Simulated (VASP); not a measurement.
A 62-atom supercell of GaAs (zinc blende) holds Ga vacancy with a neighbouring As vacancy in charge state -2. Two spin states are compared, one without spin polarisation (0 μB) and one with the total moment held at 2 μB, each at its own fixed geometry from PBE, not relaxed in HSE06. The numbers are results of HSE06 screened hybrid, VASP's PBE PAW potentials (set 64) (plane waves; VASP), not measurements. Run with PREC = Normal, LREAL = Auto, ISYM = 0, NELECT = 250.0, EDIFF = 1E-5, 400 eV cut-off, 1×1×1 Γ-centred mesh, Gaussian smearing of 0.050 eV, potentials Ga As.

The cell is charged, with a uniform compensating background. The supercell is sampled at Γ alone, which is coarse: total energies, pressure and levels can be off, energies of defects by several tenths of an eV.

Question: Which spin state lies lower, and by how much?

Answer: The state with 0 μB lies lower, by 0.88 eV.

The cell is a supercell with a defect, built from GaAs (zinc blende). The cell's shape and the atoms' positions come from PBE, and HSE06 leaves forces of up to 0.4 eV/Å (0 μB) and 0.5 eV/Å (2 μB) on them.
